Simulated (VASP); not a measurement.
Computed with PBE GGA with D3 dispersion (zero damping), VASP's PBE PAW potentials (set 64) (plane waves; VASP 6.6.1).

Input for VASP

POSCAR:
```
KTaO3
1
    4.0159958239    -0.0000000000     0.0000000000
   -0.0000000000     4.0159958239     0.0000000000
    0.0000000000    -0.0000000000     4.0159958239
K Ta O
1 1 3
Direct
  0.0000000000   0.0000000000   0.0000000000
  0.5000000000   0.5000000000   0.5000000000
  0.5000000000   0.0000000000   0.5000000000
  0.0000000000   0.5000000000   0.5000000000
  0.5000000000   0.5000000000   0.0000000000
```

**KPOINTS**
```
Automatic mesh
0
Gamma
5 5 5
0 0 0
```

### INCAR
```
ALGO = Normal
EDIFF = 1E-6
EDIFFG = -0.02
ENCUT = 520
GGA = PE
IBRION = 2
ISIF = 3
ISMEAR = 0
IVDW = 11
LASPH = .TRUE.
LCHARG = .FALSE.
LMAXMIX = 6
LREAL = .FALSE.
LWAVE = .FALSE.
NELM = 100
NSW = 60
PREC = Accurate
SIGMA = 0.05
SYSTEM = KTaO3
```

POTCAR, in this order: K_sv Ta_pv O (PBE.64 set). Program: vasp_std.

The resulting files:

**OSZICAR**
```
       N       E                     dE             d eps       ncg     rms          rms(c)
DAV:   1     0.333687016660E+03    0.33369E+03   -0.21277E+04   460   0.166E+03
DAV:   2    -0.313935580507E+02   -0.36508E+03   -0.35899E+03   573   0.443E+02
DAV:   3    -0.492398573182E+02   -0.17846E+02   -0.17806E+02   600   0.989E+01
DAV:   4    -0.497060014601E+02   -0.46614E+00   -0.46594E+00   803   0.136E+01
DAV:   5    -0.497087926957E+02   -0.27912E-02   -0.27911E-02   600   0.103E+00    0.345E+01
DAV:   6    -0.412655917925E+02    0.84432E+01   -0.44200E+01   570   0.462E+01    0.138E+01
DAV:   7    -0.411155927370E+02    0.15000E+00   -0.23193E+00   602   0.102E+01    0.886E+00
DAV:   8    -0.410666547082E+02    0.48938E-01   -0.38830E-01   573   0.544E+00    0.143E+00
DAV:   9    -0.410594458608E+02    0.72088E-02   -0.33133E-02   614   0.128E+00    0.261E-01
DAV:  10    -0.410587848476E+02    0.66101E-03   -0.82343E-03   632   0.675E-01    0.449E-02
DAV:  11    -0.410588576696E+02   -0.72822E-04   -0.38615E-04   643   0.154E-01    0.394E-02
DAV:  12    -0.410588911435E+02   -0.33474E-04   -0.45799E-05   674   0.542E-02    0.699E-03
DAV:  13    -0.410588911337E+02    0.98212E-08   -0.51216E-06   522   0.166E-02
   1 F= -.41991722E+02 E0= -.41991722E+02  d E =-.419917E+02
```

**OUTCAR**
```
------------------------ aborting loop because EDIFF is reached ----------------------------------------
 Edisp (eV)   -0.93283
  FORCE on cell =-STRESS in cart. coord.  units (eV):
  Direction    XX          YY          ZZ          XY          YZ          ZX
  --------------------------------------------------------------------------------------
  Total      -0.01238    -0.01238    -0.01238     0.00000    -0.00000     0.00000
  in kB      -0.30630    -0.30630    -0.30630     0.00000    -0.00000     0.00000
  external pressure =       -0.31 kB  Pullay stress =        0.00 kB
  volume of cell :       64.77
      direct lattice vectors                 reciprocal lattice vectors
     4.015995824  0.000000000  0.000000000     0.249004243  0.000000000  0.000000000
     0.000000000  4.015995824  0.000000000     0.000000000  0.249004243  0.000000000
     0.000000000  0.000000000  4.015995824     0.000000000  0.000000000  0.249004243
 POSITION                                       TOTAL-FORCE (eV/Angst)
 -----------------------------------------------------------------------------------
      0.00000      0.00000      0.00000         0.000000      0.000000      0.000000
      2.00800      2.00800      2.00800         0.000000      0.000000      0.000000
      2.00800      0.00000      2.00800         0.000000      0.000000      0.000000
      0.00000      2.00800      2.00800         0.000000      0.000000      0.000000
      2.00800      2.00800      0.00000         0.000000      0.000000      0.000000
 -----------------------------------------------------------------------------------
    total drift:                                0.000000      0.000000     -0.000000
  FREE ENERGIE OF THE ION-ELECTRON SYSTEM (eV)
  ---------------------------------------------------
  free  energy   TOTEN  =       -41.9917223518 eV

  energy  without entropy=      -41.9917223518  energy(sigma->0) =      -41.99172235

 reached required accuracy - stopping structural energy minimisation
```
(Selected blocks of OUTCAR.)

**OUTCAR**
```
 val. band max:        1.5541151645   @ k =   0.4000   0.4000   0.4000

 cond. band min:       3.7880255381   @ k =   0.0000   0.0000   0.0000


 Fermi energy:         1.7895897366

 k-point     1 :       0.0000    0.0000    0.0000
  band No.  band energies     occupation
      1     -32.5612      2.00000
      2     -32.5612      2.00000
      3     -32.5612      2.00000
      4     -25.6788      2.00000
      5     -15.8138      2.00000
      6     -15.1142      2.00000
      7     -15.1142      2.00000
      8      -9.2230      2.00000
      9      -9.2230      2.00000
     10      -9.2230      2.00000
     11      -0.7693      2.00000
     12      -0.7693      2.00000
     13      -0.7693      2.00000
     14       0.6352      2.00000
     15       0.6352      2.00000
     16       0.6352      2.00000
     17       1.0333      2.00000
     18       1.0333      2.00000
     19       1.0333      2.00000
     20       3.7880      0.00000
     21       3.7880      0.00000
     22       3.7880      0.00000
     23       8.1220      0.00000

 k-point     2 :       0.2000    0.0000    0.0000
  band No.  band energies     occupation
      1     -32.5896      2.00000
      2     -32.5601      2.00000
      3     -32.5601      2.00000
      4     -25.6702      2.00000
      5     -15.7291      2.00000
      6     -15.1068      2.00000
      7     -14.9034      2.00000
      8      -9.2106      2.00000
      9      -9.2106      2.00000
     10      -9.1780      2.00000
     11      -1.7195      2.00000
     12      -0.8022      2.00000
     13      -0.8022      2.00000
     14       0.1062      2.00000
     15       0.1062      2.00000
     16       0.2264      2.00000
     17       0.4765      2.00000
     18       0.9044      2.00000
     19       0.9044      2.00000
     20       3.8380      0.00000
     21       4.8264      0.00000
     22       4.8264      0.00000
     23       8.6591      0.00000

 k-point     3 :       0.4000    0.0000    0.0000
...
```

Unless said otherwise, spin-orbit coupling is left out, though it shifts the bands of the heavy elements here.

The compound is KTaO3 in the cubic perovskite structure. It was relaxed first. The start is the result of an earlier pass. The band edges are those on the 5×5×5 mesh, which misses the zone corner R (0.5 0.5 0.5), where the valence band peaks, so the gap between them is too wide.
